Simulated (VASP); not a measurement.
Data:

```yaml
crystal:
  lattice:
    - [2.85372, 0.00000, 0.00000]
    - [0.00000, 2.85372, 0.00000]
    - [0.00000, 0.00000, 27.05458]
  atoms:
    - { symbol: Al, position: [0.50000, 0.00000, 0.30956] }
    - { symbol: Al, position: [0.00000, 0.50000, 0.38517] }
    - { symbol: Al, position: [0.50000, 0.00000, 0.46166] }
    - { symbol: Al, position: [0.00000, 0.50000, 0.53834] }
    - { symbol: Al, position: [0.50000, 0.00000, 0.61483] }
    - { symbol: Al, position: [0.00000, 0.50000, 0.69044] }
```

Method: PBE GGA, VASP's PBE PAW potentials (set 64) (plane waves; VASP 6.6.1). Settings: PREC = Normal, 400 eV cut-off, 10×10×1 Γ-centred mesh, first-order Methfessel-Paxton smearing of 0.10 eV, potentials Al.

Predict the energy per atom (σ→0), band gap (on the k-mesh) with the smallest direct gap where there is one.

```
Property                                                    Result
------------------------  ----------------------------------------
band gap (on the k-mesh)  none (metal, semimetal or under 0.01 eV)
energy per atom (σ→0)                               -3.592 eV/atom
```

Only differences to runs with the same potentials and settings are physical.

The cell is a thin slab with vacuum, built from Al (fcc): (100) face.
